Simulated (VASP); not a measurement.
# CaHfSb2 (R-3m) in VASP: single point with PBEsol

Aim: the single point of CaHfSb2 with PBEsol.

Program: VASP 6.6.1. These are calculated values, not measurements. Logs are shortened: lines on timing, memory, paths and dates and some standing lists are left out, and cuts for length are marked.

## Step 1: The cell of the first run

It takes space group R-3m (No. 166, trigonal). The conventional cell has a = 4.320 Å, b = 4.320 Å, c = 21.166 Å, α = 90.00°, β = 90.00°, γ = 120.00°. Ca (site symmetry -3m) has 6 Sb at 3.05 to 3.06 Å within 4.0 Å. Hf (site symmetry -3m) has 6 Sb at 3.05 to 3.06 Å within 4.0 Å. Sb (site symmetry 3m) has 3 Ca at 3.05 to 3.06 Å and 3 Hf at 3.05 to 3.06 Å within 4.0 Å.

## Step 2: Single point, PBEsol

File INCAR:

```
SYSTEM = CaHfSb2
PREC     = Accurate       ! precision mode
ENCUT    = 520            ! plane-wave cutoff, eV
EDIFF    = 1E-6           ! SCF threshold, eV
ISMEAR   = 0              ! smearing method
SIGMA    = 0.1            ! smearing width, eV
LREAL    = .FALSE.        ! projectors in reciprocal space
LASPH    = .TRUE.         ! aspherical terms in the spheres
NELM     = 60             ! most SCF steps
ALGO     = Normal         ! electronic algorithm
ISIF     = 2              ! what is computed and relaxed
LWAVE    = .FALSE.        ! write WAVECAR
LCHARG   = .TRUE.         ! write CHGCAR
GGA      = PS             ! functional
LELF     = .TRUE.         ! ELF
LVHAR    = .TRUE.       
NBANDS   = 23             ! bands
```

File KPOINTS:

```
regular mesh
0
G
  6 6 6
  0 0 0
```

File POSCAR:

```
CaHfSb2
1.0
    2.1602110000      1.2471990000      7.0552200000
   -2.1602110000      1.2471990000      7.0552200000
    0.0000000000     -2.4943970000      7.0552200000
Ca Hf Sb
1 1 2
Direct
    1.0000000000      0.0000000000      0.0000000000
    0.5000000000      0.5000000000      0.5000000000
    0.2500000000      0.2500000000      0.2500000000
    0.7500000000      0.7500000000      0.7500000000
```

Potentials or basis: VASP PAW PBE potentials, release 64 (Ca_sv, Hf_pv, Sb).

Launch:

```console
$ cat potpaw_PBE.64/Ca_sv/POTCAR potpaw_PBE.64/Hf_pv/POTCAR potpaw_PBE.64/Sb/POTCAR > POTCAR
$ mpirun -np 1 vasp_std > vasp.out
```

OUTCAR:

```text
SYSTEM = CaHfSb2
   PREC = Accurate
   ENCUT = 520
   EDIFF = 1E-6
   ISMEAR = 0
   LREAL = .FALSE.
   LASPH = .TRUE.
   NELM = 60
   ISIF = 2
   GGA = PS

 ion  position               nearest neighbor table
   1  0.000  0.000  0.000-   4 3.05   4 3.05   3 3.05   3 3.05   4 3.06   3 3.06
   2  0.500  0.500  0.500-   3 3.05   3 3.05   4 3.05   4 3.05   3 3.06   4 3.06
   3  0.250  0.250  0.250-   1 3.05   1 3.05   2 3.05   2 3.05   1 3.06   2 3.06
   4  0.750  0.750  0.750-   2 3.05   2 3.05   1 3.05   1 3.05   2 3.06   1 3.06

  LATTYP: Found a trigonal (rhomboedric) cell.
 ALAT       =     7.4831909075
 COS(alpha) =     0.8333333016

  Lattice vectors:

 A1 = (   2.1602110000,   1.2471990000,   7.0552200000)
 A2 = (  -2.1602110000,   1.2471990000,   7.0552200000)
 A3 = (   0.0000000000,  -2.4943970000,   7.0552200000)

Analysis of symmetry for initial positions (statically):
=====================================================================
 Subroutine PRICEL returns:
 Original cell was already a primitive cell.

 Routine SETGRP: Setting up the symmetry group for a
 trigonal (rhombohedral) supercell.

 Subroutine GETGRP returns: Found 12 space group operations
 (whereof 12 operations were pure point group operations)
 out of a pool of 12 trial point group operations.

The static configuration has the point symmetry D_3d.

Analysis of symmetry for dynamics (positions and initial velocities):
=====================================================================
 Subroutine PRICEL returns:
 Original cell was already a primitive cell.

 Routine SETGRP: Setting up the symmetry group for a
 trigonal (rhombohedral) supercell.

 Subroutine GETGRP returns: Found 12 space group operations
 (whereof 12 operations were pure point group operations)
 out of a pool of 12 trial point group operations.

The dynamic configuration has the point symmetry D_3d.

 Subroutine INISYM returns: Found 12 space group operations
 (whereof 12 operations are pure point group operations),
 and found     1 'primitive' translations

----------------------------------------------------------------------------------------

                                     Primitive cell

  volume of cell :     114.0496

  direct lattice vectors                    reciprocal lattice vectors
     2.160211000  1.247199000  7.055220000     0.231458871  0.133632813  0.047246335
    -2.160211000  1.247199000  7.055220000    -0.231458871  0.133632813  0.047246335
     0.000000000 -2.494397000  7.055220000     0.000000000 -0.267265627  0.047246354

  length of vectors
     7.483190908  7.483190908  7.483190873     0.271409569  0.271409569  0.271409530

  position of ions in fractional coordinates (direct lattice)
     0.000000000  0.000000000  0.000000000
     0.500000000  0.500000000  0.500000000
     0.250000000  0.250000000  0.250000000
     0.750000000  0.750000000  0.750000000

  ion indices of the primitive-cell ions
   primitive index   ion index
                 1           1
                 2           2
                 3           3
                 4           4

----------------------------------------------------------------------------------------

 KPOINTS: regular mesh

Automatic generation of k-mesh.
 Grid dimensions read from file:
 generate k-points for:    6    6    6

 Generating k-lattice:

  Cartesian coordinates                     Fractional coordinates (reciprocal lattice)
     0.038576479  0.022272136  0.007874389     0.166666667 -0.000000000 -0.000000000
    -0.038576479  0.022272136  0.007874389    -0.000000000  0.166666667 -0.000000000
     0.000000000 -0.044544271  0.007874392     0.000000000  0.000000000  0.166666667

  Length of vectors
     0.045234928  0.045234928  0.045234922

  Shift w.r.t. Gamma in fractional coordinates (k-lattice)
     0.000000000  0.000000000  0.000000000

 Subroutine IBZKPT returns following result:
 ===========================================

 Found     32 irreducible k-points:

 Following reciprocal coordinates:
            Coordinates               Weight
  0.000000  0.000000  0.000000      1.000000
  0.166667 -0.000000  0.000000      6.000000
  0.333333 -0.000000 -0.000000      6.000000
  0.500000 -0.000000  0.000000      3.000000
  0.166667  0.166667  0.000000      6.000000
  0.333333  0.166667 -0.000000     12.000000
[... 16 lines left out ...]
  0.500000  0.500000  0.166667      6.000000
 -0.333333  0.500000  0.166667     12.000000
 [... further k-points ...]
   k-points           NKPTS =     32   k-points in BZ     NKDIM =     32   number of bands    NBANDS=     23
   number of dos      NEDOS =    301   number of ions     NIONS =      4
   total plane-waves  NPLWV = 175616
   dimension x,y,z NGX =    56 NGY =   56 NGZ =   56
   dimension x,y,z NGXF=   112 NGYF=  112 NGZF=  112
   ions per type =               1   1   2
   NGX,Y,Z   is equivalent  to a cutoff of  12.44, 12.44, 12.44 a.u.
   NGXF,Y,Z  is equivalent  to a cutoff of  24.88, 24.88, 24.88 a.u.
 SYSTEM =  CaHfSb2
   PREC   = accura    normal or accurate (medium, high low for compatibility)
   ISTART =      0    job   : 0-new  1-cont  2-samecut
   ICHARG =      2    charge: 1-file 2-atom 10-const
   ISPIN  =      1    spin polarized calculation?
   LNONCOLLINEAR =      F non collinear calculations
   LSORBIT =      F    spin-orbit coupling
   LASPH  =      T    aspherical Exc in radial PAW
   ENCUT  =  520.0 eV  38.22 Ry    6.18 a.u.  13.91 13.91 13.91*2*pi/ulx,y,z
   NELM   =     60;   NELMIN=  2; NELMDL= -5     # of ELM steps
   EDIFF  = 0.1E-05   stopping-criterion for ELM
   LREAL  =      F    real-space projection
   EDIFFG = 0.1E-04   stopping-criterion for IOM
   NSW    =      0    number of steps for IOM
   IBRION =     -1    ionic relax: 0-MD 1-quasi-New 2-CG
   NFREE  =      0    steps in history (QN), initial steepest desc. (CG)
   ISIF   =      2    stress and relaxation
   ISYM   =      2    0-nonsym 1-usesym 2-fastsym
   POTIM  = 0.5000    time-step for ionic-motion
   TEBEG  =    0.0;   TEEND  =   0.0 temperature during run
   PSTRESS=    0.0 pullay stress
   NELECT =      30.0000    total number of electrons
   NUPDOWN=      -1.0000    fix difference up-down
   EMIN   =  10.00;   EMAX   =-10.00  energy-range for DOS
   EFERMI =   0.00;   METHOD = LEGACY
   ISMEAR =     0;   SIGMA  =   0.10  broadening in eV -4-tet -1-fermi 0-gaus
   EFERMI_NEDOS =   21; number of points for ismear=-14 and -15
   IALGO  =     38    algorithm
   IMIX   =      4    mixing-type and parameters
     AMIX     =   0.40;   BMIX     =  1.00
     AMIX_MAG =   1.60;   BMIX_MAG =  1.00
  volume/ion in A,a.u.               =      28.51       192.41
  Fermi-wavevector in a.u.,A,eV,Ry     =   1.048940  1.982209 14.970156  1.100275
  Thomas-Fermi vector in A             =   2.183882
   LORBIT       =      0    0 simple, 1 ext, 2 COOP (PROOUT), +10 PAW based schemes
   GGA     = PS    functional components
   LHFCALC =     F    Hartree Fock is set to
   AEXX    =    0.0000 exact exchange contribution
   IVDW    =     0    specifies the selected vdW correction
   LEPSILON=     F    determine dielectric tensor
   LRPA    =     F    only Hartree local field effects (RPA)
 non-spin polarized calculation
 Gauss-broadening in eV      SIGMA  =   0.10
  energy-cutoff  :      520.00
  volume of cell :      114.05
 maximum number of plane-waves:      3110
   NGX = 27   NGY = 27   NGZ = 27

 number of electron      29.9999999 magnetization

 Free energy of the ion-electron system (eV)
  ---------------------------------------------------
  ext. energy  EPLUGINS =         0.00000000
  ---------------------------------------------------
  free energy    TOTEN  =       -24.32689713 eV

  energy without entropy =      -24.32084367  energy(sigma->0) =      -24.32387040

 E-fermi :   4.9617     XC(G=0):  -9.7787

 val. band max:        4.9394389327   @ k =  -0.3333  -0.3333   0.1667
 cond. band min:       4.9833974854   @ k =   0.3333   0.3333   0.3333
 fundamental gap:      0.0439585527
 Fermi energy:         4.9616963833

 k-point     1 :       0.0000    0.0000    0.0000
  band No.  band energies     occupation
      1     -35.3818      2.00000
      2     -26.8087      2.00000
      3     -26.8087      2.00000
      4     -26.7911      2.00000
      5     -16.5529      2.00000
      6     -16.5040      2.00000
[... 15 lines left out ...]
     22       8.5068      0.00000
     23       8.6534      0.00000

 k-point     2 :       0.1667   -0.0000    0.0000
  band No.  band energies     occupation
      1     -35.3809      2.00000
      2     -26.8141      2.00000
      3     -26.8100      2.00000
      4     -26.7901      2.00000
      5     -16.5489      2.00000
      6     -16.5199      2.00000
[... 15 lines left out ...]
     22       8.4477      0.00000
     23       8.8275      0.00000

 k-point     3 :       0.3333   -0.0000   -0.0000
  band No.  band energies     occupation
      1     -35.3793      2.00000
      2     -26.8249      2.00000
      3     -26.8126      2.00000
      4     -26.7879      2.00000
      5     -16.5519      2.00000
      6     -16.5401      2.00000
[... 15 lines left out ...]
     22       9.0564      0.00000
     23       9.4148      0.00000

 k-point     4 :       0.5000   -0.0000    0.0000
  band No.  band energies     occupation
      1     -35.3784      2.00000
      2     -26.8302      2.00000
      3     -26.8138      2.00000
      4     -26.7869      2.00000
      5     -16.5672      2.00000
      6     -16.5363      2.00000
[... 15 lines left out ...]
     22       9.3825      0.00000
     23       9.3871      0.00000

 k-point     5 :       0.1667    0.1667    0.0000
  band No.  band energies     occupation
      1     -35.3809      2.00000
      2     -26.8141      2.00000
      3     -26.8100      2.00000
      4     -26.7901      2.00000
      5     -16.5489      2.00000
      6     -16.5199      2.00000
[... 434 lines left out ...]
 k-point    22 :      -0.1667    0.3333    0.1667
  band No.  band energies     occupation
      1     -35.3784      2.00000
      2     -26.8274      2.00000
      3     -26.8166      2.00000
      4     -26.7869      2.00000
      5     -16.5587      2.00000
      6     -16.5365      2.00000
[... 15 lines left out ...]
     22       8.8651      0.00000
     23       9.2910      0.00000

 k-point    23 :       0.5000    0.5000    0.1667
  band No.  band energies     occupation
      1     -35.3793      2.00000
      2     -26.8249      2.00000
      3     -26.8126      2.00000
      4     -26.7879      2.00000
      5     -16.5519      2.00000
      6     -16.5402      2.00000
[... 15 lines left out ...]
     22       8.7188      0.00000
     23       9.3158      0.00000

 k-point    24 :      -0.3333    0.5000    0.1667
  band No.  band energies     occupation
      1     -35.3784      2.00000
      2     -26.8274      2.00000
      3     -26.8166      2.00000
      4     -26.7869      2.00000
      5     -16.5586      2.00000
      6     -16.5366      2.00000
[... 15 lines left out ...]
     22       9.0415      0.00000
     23       9.3956      0.00000

 [... further k-points ...]
[... 5 lines left out ...]
  --------------------------------------------------------------------------------------
  -------------------------------------------------------------------------------------
  Total       -3.5844990     -3.5845005     -2.9492916      0.0000000     -0.0000001     -0.0000000
  in kB      -50.3553273    -50.3553486    -41.4318834      0.0000000     -0.0000020     -0.0000000
  external PRESSURE =     -47.3808531 kB  Pullay stress =       0.0000000 kB

 VOLUME and BASIS-vectors are now :
 -----------------------------------------------------------------------------
  energy-cutoff  :      520.00
  volume of cell :      114.05
      direct lattice vectors                 reciprocal lattice vectors
     2.160211000  1.247199000  7.055220000     0.231458871  0.133632813  0.047246335
    -2.160211000  1.247199000  7.055220000    -0.231458871  0.133632813  0.047246335
     0.000000000 -2.494397000  7.055220000     0.000000000 -0.267265627  0.047246354

 POSITION                                       TOTAL-FORCE (eV/Angst)
 -----------------------------------------------------------------------------------
      0.00000      0.00000      0.00000         0.000000     -0.000000      0.000000
      0.00000      0.00000     10.58283         0.000000     -0.000000     -0.000000
      0.00000      0.00000      5.29142         0.000000     -0.000000     -1.536003
      0.00000      0.00000     15.87425         0.000000      0.000000      1.536003
 -----------------------------------------------------------------------------------
    total drift:                                0.000000      0.000000      0.000000

  FREE ENERGIE OF THE ION-ELECTRON SYSTEM (eV)
  ---------------------------------------------------
  free  energy   TOTEN  =       -24.3268971337 eV

  energy  without entropy=      -24.3208436723  energy(sigma->0) =      -24.32387040
```

Wall time 2.3 min (1 thread of Intel Xeon Platinum 8375C at 2.90GHz (Ice Lake), shared host); peak memory 0.45 GiB.

Results:

* Free energy: -24.3269 eV
* Pressure: -4.7 GPa
* Largest force: 1.536 eV/Å
* Band gap on the k mesh: zero (bands 15 and 16 overlap by 1.22 eV)

Forces in eV/Å, atoms in the order of the input:
```
Ca   0.000  0.000  0.000
Hf   0.000  0.000  0.000
Sb   0.000  0.000 -1.536
Sb   0.000  0.000  1.536
```

Caveat: the PAW data sets were made with another functional, which shifts forces and pressure a little; spin-orbit coupling is left out, which moves the levels of the heavy elements.
